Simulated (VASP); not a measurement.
Elastic constants (GPa) of a crystal from PBE GGA, VASP's PBE PAW potentials (set 64) (VASP):

```csv
,xx,yy,zz,yz,xz,xy
xx,316.1,76.2,76.2,0.0,0.0,0.0
yy,76.2,316.1,76.2,0.0,0.0,0.0
zz,76.2,76.2,316.1,0.0,0.0,0.0
yz,0.0,0.0,0.0,113.2,0.0,0.0
xz,0.0,0.0,0.0,0.0,113.2,0.0
xy,0.0,0.0,0.0,0.0,0.0,113.2
```

The 4f electrons are frozen in the core of the lanthanide potential, so 4f levels, which can set the real gap, and their magnetism are missing. Finite-difference elastic constants of metals are sensitive to mesh and smearing; shear constants can be off by tens of GPa.

Work out the Voigt, Reuss and Hill moduli, Young's modulus and Poisson's ratio.

All eigenvalues are positive (smallest 113.2 GPa), so the crystal is elastically stable. That doesn't make it dynamically stable: the same run gives three imaginary optical modes at Γ (about 60i cm⁻¹), with the 4f electrons frozen and no spin polarisation. K_V = (C11+C22+C33+2(C12+C13+C23))/9 = (948.3 + 2×228.6)/9 = 156.2 GPa; G_V = (948.3 − 228.6 + 3×339.6)/15 = 115.9 GPa. From the compliances, K_R = 156.2 GPa and G_R = 115.8 GPa. Hill: K = 156.2 GPa, G = 115.9 GPa, E = 9KG/(3K+G) = 278.7 GPa, ν = (3K−2G)/(2(3K+G)) = 0.203. K/G = 1.35, below Pugh's 1.75; universal anisotropy A^U = 0.00.

With a density of 9.21 g/cm³, what are the mean sound speeds?

v_l = √((K+4G/3)/ρ) = 5.81 km/s and v_t = √(G/ρ) = 3.55 km/s. The crystal is GdN (rock salt), cubic.

The compound is GdN in the rock salt structure. The cell was not relaxed at this level.
